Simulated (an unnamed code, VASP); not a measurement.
**InTe in two plane-wave programs**

Aim: how closely do two programs agree when they are given the same cell, functional and k mesh? Of the first pair: The structure shown is the start of the unnamed-code relaxation below; VASP solves that cell, so the two are compared at the walk's first step.

Main program and level: unnamed code; plane waves, with VASP 6.6.1 beside it; PBE.

### 1. Starting point

The cell holds 4 atoms: 2 In and 2 Te. Cell: a = 4.378 Å, b = 4.378 Å, c = 37.500 Å, α = 90.0°, β = 90.0°, γ = 120.0°. Vacuum lies along c.

### 2. The unnamed code: relaxation, PBE

The unnamed code runs on its PAW soft_1 files.

The two programs are compared at the cell with which this relaxation starts, whose forces are those of its first step.

Input file input.yaml:

```yaml
crystal:
  lattice:
    - [4.378496, 0.0, 0.0]
    - [-2.189248, 3.7918887664, 0.0]
    - [0.0, 0.0, 37.5]
  atoms:
    - { symbol: In, position: [0.3333333333, 0.6666666667, 0.5378666666] }
    - { symbol: In, position: [0.3333333333, 0.6666666667, 0.4621333334] }
    - { symbol: Te, position: [0.6666666667, 0.3333333333, 0.5689041067] }
    - { symbol: Te, position: [0.6666666667, 0.3333333333, 0.4310958933] }
  periodic: [true, true, false]
kpoints:
  mp_grid: { grid: [6, 6, 1] }
hamiltonian:
  xc: pbe
  pseudopotentials: { kind: paw, paw: { folder: soft_1 } }
scf:
  occupations: { method: fermi_dirac, width: 0.02 }
relax:
  f_tol: 0.01
  max_steps: 100
  cell: {}
```

Run with:

```sh
dft run input.yaml --threads 3 --pin off --max-ram 92160MiB --backend cuda --events-out ev --progress --plain --runs-dir out --devices 1 --max-vram 13GiB
```

Numbers of over 12 decimals in the logs are rounded to 6 here.

The program printed:

```text
GPUs: using 1 of 1 available (devices: 1).
Engine: dft, x86_64-unknown-linux-gnu
Pseudopotentials: kind: paw
Pseudopotential: In, paw, valence charge 13, recommended cutoff 420 eV (normal), soft_1/In.paw
Pseudopotential: Te, paw, valence charge 16, recommended cutoff 420 eV (normal), soft_1/Te.paw
Functional definition: PBE
  parameter kappa = 0.804
  parameter beta = 0.066725
  exchange = pbe_x(kappa = kappa, mu = beta*pi^2/3)
  correlation = pbe_c(beta = beta)
device memory: the entry about to start is reckoned to put 4.6 GiB on a device that reports 55.1 GiB free (of which the cap on the GPU budget leaves the run 13.0 GiB)
GPU FFT provider: cuFFT
GPU libraries: cuBLAS 13.8.2, cuFFT 12.4.0, cuSOLVER 12.3.4
Crystal: 4 atoms, lattice volume = 622.604 Å³
Basis set: ecut = 420 eV, 12251 PW (Γ), exchange–correlation on 60×60×512 points (8 copies of the dense FFT grid, shifted against one another)
Bands: 35, of which v1, the nominal top of the filled ones, is band 29 counted from 1 (28 counted from 0)
Symmetry: 12 space group operations
Space group: P-6m2 (ITA 187), of the structure as read, at distance tolerance 8.5e-5 Å
k-points: 7 of 36 (time reversal used)
Non-local potential: In, projectors of the file, l = 0: 2, l = 1: 2, l = 2: 2, l = 3: 1
Non-local potential: Te, projectors of the file, l = 0: 2, l = 1: 2, l = 2: 2, l = 3: 1
PAW form: soft (Blöchl's): semilocal exchange-correlation on the pseudo side does not see the compensation charge
PAW one-centre angular grid: In, 590 points (default); XC on 64 Gauss nodes
PAW one-centre angular grid: Te, 590 points (default); XC on 64 Gauss nodes
Initial density: superposition of atomic densities (neutral atoms: chi_scale 0, normalization atom)
Initial wavefunctions: pseudopotential atomic-orbital guess
GPU buffer pool allocated for 230400 grid points (all kernels)
GPU transforms: local potential and band sums: pruned to the plane-wave sphere, on 30×30×250
Functional: x = pbe(κ = 0.804, μ = 0.219515), c = pbe(β = 0.066725)
iter 1 solved again at ethr=1.54e-3 eV; its pass at ethr=3.10e-3 eV (dr2=8.93e-1 eV) is discarded
SCF iter   1: F=—  HF=-25157.212285 eV  |F-HF|=—  |Δ(HF+E_count)|=         —  Δρ=1.02e-2  dr2=8.95e-1  ethr=1.54e-3  ⟨swp⟩=1.0  Hψ=1864  notcnv=0
preconditioner: auto → Resta (q_TF=auto, 1.837 Å⁻¹)  ε∞=1.5  [insulator: Δε(μ)=0.928 eV  Ē_g=13.083 eV  σ=0.020 eV  W_gap=1.00  n_scr=74 (ndim 8)  ℏωp=9.2 eV  f_vac=0.749  D(μ)=0.00/eV (n_scr^D=0)  ε∞_Penn≈1.5  vacuum switching on, ρ_ref=1.2e-2 e/Å³]
SCF iter   2: F=—  HF=-25157.043831 eV  |F-HF|=—  |Δ(HF+E_count)|=   1.68e-1  Δρ=5.37e-3  dr2=1.55e-1  ethr=1.54e-3  ⟨swp⟩=3.9  Hψ=481  notcnv=0
SCF iter   3: F=—  HF=-25157.051257 eV  |F-HF|=—  |Δ(HF+E_count)|=   7.43e-3  Δρ=2.18e-3  dr2=8.97e-2  ethr=2.67e-4  ⟨swp⟩=4.6  Hψ=613  notcnv=0  defer=4
SCF iter   4: F=—  HF=-25157.039776 eV  |F-HF|=—  |Δ(HF+E_count)|=   1.15e-2  Δρ=7.26e-4  dr2=1.12e-2  ethr=1.55e-4  ⟨swp⟩=4.7  Hψ=505  notcnv=0  defer=7
SCF iter   5: F=—  HF=-25157.038605 eV  |F-HF|=—  |Δ(HF+E_count)|=   1.17e-3  Δρ=2.32e-4  dr2=2.10e-4  ethr=1.93e-5  ⟨swp⟩=3.9  Hψ=484  notcnv=0  defer=7
SCF iter   6: F=—  HF=-25157.038600 eV  |F-HF|=—  |Δ(HF+E_count)|=   5.03e-6  Δρ=7.56e-5  dr2=2.86e-5  ethr=3.62e-7  ⟨swp⟩=3.1  Hψ=521  notcnv=0  defer=7
SCF iter   7: F=—  HF=-25157.038827 eV  |F-HF|=—  |Δ(HF+E_count)|=   2.27e-4  Δρ=2.43e-5  dr2=2.86e-6  ethr=4.93e-8  ⟨swp⟩=2.7  Hψ=513  notcnv=0  defer=7
SCF iter   8: F=—  HF=-25157.038828 eV  |F-HF|=—  |Δ(HF+E_count)|=   9.64e-7  Δρ=7.36e-6  dr2=2.44e-7  ethr=4.92e-9  ⟨swp⟩=2.9  Hψ=477  notcnv=0  defer=7
SCF iter   9: F=-25157.038828 eV  HF=-25157.038828 eV  |F-HF|=1.19e-8  |Δ(HF+E_count)|=   2.40e-8  Δρ=2.10e-6  dr2=2.37e-8  ethr=1.72e-10  ⟨swp⟩=6.9  Hψ=1112  notcnv=0
SCF 1 converged in 9 iterations: F = -25157.038828 eV  dr2 = 2.37e-8
  greatest PAW one-centre occupation: 0.998 electrons in one spin orbital (limit 2), on the Te atom at site 3 (counted from 0), in its partial waves of l = 2
relax step   1: F+E_penalty+E_count = -25157.03882833 eV  Δ(F+E_penalty+E_count) = +0.000e0 eV  max|allowed force component| = 1.136e0 eV/Å  Δτ_max = 0.0000 Å  P = +3.300 N/m  Ω = 622.604 Å³  fix = [c, alpha, beta]  reactions: c +0.000 N/m  (9 SCF iters, dr2 threshold 1.00e-7 eV, accepted)
[...]
relax step   4: F+E_penalty+E_count = -25157.29004207 eV  Δ(F+E_penalty+E_count) = -3.165e-4 eV  max|allowed force component| = 1.208e-2 eV/Å  Δτ_max = 0.0042 Å  P = -0.048 N/m  Ω = 626.072 Å³  energy of the carried Pulay correction = -1.120e-4 eV  fix = [c, alpha, beta]  reactions: c -0.000 N/m  (5 SCF iters, dr2 threshold 6.08e-8 eV, accepted)
[...]
relax step   5: F+E_penalty+E_count = -25157.29013159 eV  Δ(F+E_penalty+E_count) = -8.952e-5 eV  max|allowed force component| = 2.402e-3 eV/Å  Δτ_max = 0.0018 Å  P = -0.013 N/m  Ω = 625.203 Å³  energy of the carried Pulay correction = -8.404e-5 eV  fix = [c, alpha, beta]  reactions: c -0.000 N/m  (5 SCF iters, dr2 threshold 9.13e-9 eV, accepted)
[...]
relax step   6: F+E_penalty+E_count = -25157.29020833 eV  Δ(F+E_penalty+E_count) = -7.673e-5 eV  max|allowed force component| = 2.384e-3 eV/Å  Δτ_max = 0.0000 Å  P = -0.013 N/m  Ω = 625.203 Å³  fix = [c, alpha, beta]  reactions: c -0.000 N/m  stress off target by 1.34e-2 N/m on what of the cell is left free  SCF on the basis re-selected at this cell (its energy is not comparable with the rows above)  (7 SCF iters)
basis re-selected at this cell: Δ(F+E_penalty+E_count) = -7.673e-5 eV, ΔP = -0.001 N/m vs the last step (what re-selecting the basis moved, of the pressure what is left beyond the Pulay correction that the steps carried, after the strain that the cell walked since its last selection, with what the two solves' SCF thresholds leave and, on support functions, any second-order correction that the steps lacked; it is no m [...]
SCF converged after 7 iterations
Free energy (F): -25157.290208 eV
Harris-Foulkes:  -25157.290208 eV  (|F-HF|=8.01e-9)
Internal energy: -25157.290208 eV  (E = F + TS)
E sigma→0 (E₀):  -25157.290208 eV
Fermi energy:    -4.737097 eV
--- Per-component energies (eV) ---
  E_band       = -1385.552951
  E_kinetic    = 778.200841
  E_local      = -128487.162371  (includes V_loc(G=0)·N_el)
  E_nonlocal   = 786.186094
  E_hartree    = 63632.440298
  E_xc         = -528.672742
  E_vxc        = -379.593705  (∫ρ·V_xc dr)
  E_paw        = -17761.914404  (= ΣΔE_a)
  E_vpaw       = -1348.064984  (= ΣTr[D̂ρ^β])
  E_aug_tail   = 0.000497  (compensation charges beyond the density's cutoff)
  E_ewald      = 56423.631578
  E_smearing   = -0.000000  (= −TS)
  E_closure    = -0.000000  (closes the sum)
  Σ components = -25157.290208   (vs F -25157.290208, Δ=0.00e0)
--- Forces (eV/Å), atoms counted from 1 ---
  atom   1  In     0.00000000    -0.00000000     0.00238407
  atom   2  In     0.00000000    -0.00000000    -0.00238407
  atom   3  Te    -0.00000000     0.00000000     0.00000433
  atom   4  Te    -0.00000000     0.00000000    -0.00000433
  max |Σ_I F_I| component: 8.10e-17 eV/Å
--- 2D stress c σ (N/m, compression-positive) ---
       -0.013399       0.000000      -0.000000
        0.000000      -0.013399      -0.000000
       -0.000000      -0.000000      -0.000000
  P = ½ c Tr σ = -0.0134 N/m
--- Band table (eV; the first three rows and the last of 7) ---
  k-point 0: bands = [... 25 lower, -5.8436, -5.7345, -5.7345, -5.4569, -4.0775, -3.1982, -1.6681 (-1.6681°), -1.6681 (-1.6681°), ... 2 higher]
  k-point 1: bands = [... 25 lower, -6.7291, -6.1620, -6.0152, -5.4335, -3.2798, -2.7545, -1.7344, -1.3534 (-1.3534°), ... 2 higher]
  k-point 2: bands = [... 25 lower, -6.9599, -6.6648, -6.4718, -5.9039, -3.5349, -3.2812, -1.4542, -1.3724, ... 2 higher]
  k-point 6: bands = [... 25 lower, -7.9627, -7.0149, -6.7006, -6.5221, -3.1262, -3.0667, -1.5542, -0.9351, ... 2 higher]
  ° read free of the cell's end (the report's vacuum.weakly_bound_levels)
--- Relaxed structure (5 steps of the walk, 5 accepted, 1 SCFs on fresh bases) ---
  F+E_penalty+E_count = -25157.29020833 eV   max|allowed force component| = 2.384e-3 eV/Å   (the final SCF, on the basis selected at the relaxed cell)
  cell:  # Å, volume = 625.2027 Å³
    - [4.387625, 0, 0]
    - [-2.193812, 3.799795, 0]
    - [0, 0, 37.5]
  atoms:
    - { symbol: In, position: [0.333333, 0.666667, 0.537628] }
    - { symbol: In, position: [0.333333, 0.666667, 0.462372] }
    - { symbol: Te, position: [0.666667, 0.333333, 0.574442] }
    - { symbol: Te, position: [0.666667, 0.333333, 0.425558] }
```

The job ended after 14 s (1 × NVIDIA H100 80GB HBM3 (shared by up to 6 runs) with 3 threads of AMD EPYC 7R13 (Zen 3), shared host; peak memory 1.1 GiB).

In the SCF lines HF is the Harris–Foulkes energy and dr2 the Hartree energy of the density residual, in eV; the loop may stop once dr2 is under the threshold and the program's other checks hold. Hψ counts applications of the Hamiltonian.

### 3. VASP: single point, PBE, start cell, pair 1

The same cell, functional, mesh and smearing now go to VASP, with its own data sets.

Lines of VASP's logs that name or quote its potential files are left out.

Input file INCAR:

```
SYSTEM = InTe
PREC = Accurate
ENCUT = 400
EDIFF = 1E-06
NELM = 120
ISMEAR = -1
SIGMA = 0.02
LREAL = .FALSE.
ALGO = Normal
GGA = PE
NBANDS = 25
LORBIT = 11
LWAVE = .FALSE.
LCHARG = .FALSE.
ISIF = 2
LDIPOL = .TRUE.
IDIPOL = 3
DIPOL = 0.5 0.5 0.5
LVHAR = .TRUE.
LASPH = .TRUE.
GGA_COMPAT = .FALSE.
EFERMI = MIDGAP
NELMDL = -8
```

Input file POSCAR:

```
InTe
1.0
    4.3784960000      0.0000000000      0.0000000000
   -2.1892480000      3.7918890000      0.0000000000
    0.0000000000      0.0000000000     37.5000000000
In Te
2 2
Direct
    0.3333333333      0.6666666667      0.5378666667
    0.3333333333      0.6666666667      0.4621333333
    0.6666666667      0.3333333333      0.5689041067
    0.6666666667      0.3333333333      0.4310958933
```

Input file KPOINTS:

```
Automatic mesh
0
Gamma
6 6 1
0 0 0
```

PAW data sets: In_d and Te (PBE family, release 64).

Run with:

```sh
mpirun -np 1 vasp_std
```

The program printed:

```text
[banner, memory and clock lines left out]
running    1 mpi-ranks, on    1 nodes
 distrk:  each k-point on    1 cores,    1 groups
 distr:  one band on    1 cores,    1 groups

 POSCAR found type information on POSCAR InTe
 POSCAR found :  2 types and       4 ions
 LDA part: xc-table for (Slater+PW92), standard interpolation
 POSCAR, INCAR and KPOINTS ok, starting setup
 FFT: planning ... GRIDC
 FFT: planning ... GRID_SOFT
 FFT: planning ... GRID
 WAVECAR not read
 entering main loop
       N       E                     dE             d eps       ncg     rms          rms(c)
DAV:   1     0.233736635037E+03    0.23374E+03   -0.12809E+04   462   0.899E+02
DAV:   2     0.820651393991E+01   -0.22553E+03   -0.22332E+03   427   0.264E+02
DAV:   3    -0.119795563920E+02   -0.20186E+02   -0.20120E+02   435   0.982E+01
DAV:   4    -0.127072234604E+02   -0.72767E+00   -0.72715E+00   504   0.219E+01
DAV:   5    -0.127241372886E+02   -0.16914E-01   -0.16913E-01   539   0.300E+00
DAV:   6    -0.127246917945E+02   -0.55451E-03   -0.55450E-03   554   0.419E-01
DAV:   7    -0.127247130561E+02   -0.21262E-04   -0.21262E-04   547   0.792E-02
DAV:   8    -0.127247140511E+02   -0.99500E-06   -0.99487E-06   450   0.152E-02    0.794E+00
DAV:   9    -0.125261246054E+02    0.19859E+00   -0.35406E-01   466   0.787E+00    0.508E+00
DAV:  10    -0.125042975295E+02    0.21827E-01   -0.37431E-01   515   0.455E+00    0.104E+00
DAV:  11    -0.124972588305E+02    0.70387E-02   -0.34314E-02   482   0.207E+00    0.769E-01
DAV:  12    -0.124974356474E+02   -0.17682E-03   -0.58732E-03   474   0.489E-01    0.249E-01
DAV:  13    -0.124978398476E+02   -0.40420E-03   -0.51715E-04   409   0.137E-01    0.467E-02
DAV:  14    -0.124979579286E+02   -0.11808E-03   -0.94555E-05   465   0.544E-02    0.220E-02
[...]
DAV:  18    -0.124981673308E+02   -0.48624E-04   -0.32999E-06   344   0.719E-03    0.356E-03
DAV:  19    -0.124981941299E+02   -0.26799E-04   -0.10577E-06   329   0.392E-03    0.108E-03
DAV:  20    -0.124982157338E+02   -0.21604E-04   -0.15499E-06   295   0.283E-03    0.141E-03
DAV:  21    -0.124982220469E+02   -0.63132E-05   -0.10023E-07   331   0.175E-03    0.106E-03
DAV:  22    -0.124982282156E+02   -0.61686E-05   -0.10239E-07   280   0.169E-03    0.475E-04
DAV:  23    -0.124982299626E+02   -0.17470E-05   -0.13028E-08   266   0.725E-04    0.218E-04
DAV:  24    -0.124982310175E+02   -0.10549E-05   -0.61120E-09   247   0.376E-04    0.126E-04
DAV:  25    -0.124982318680E+02   -0.85048E-06   -0.15318E-08   271   0.394E-04
   1 F= -.12498232E+02 E0= -.12498232E+02  d E =-.483390E-09
```

(Continued in part 2 of 2.)

[Lines on the potential files, build, host, timing and source positions are cut from VASP's logs without a mark.]

[Logs are printed without paths, hosts, clocks, repeated set-up lines and the standing remarks that a program may print on its own settings, such as how far it seeks lower states.]

[Hosts, paths, dates, database ids (printed as entryN), source tags and the programs' standing remarks are cut or masked in the printed files.]

[VASP runs that did not converge can be left out without a line of their own.]
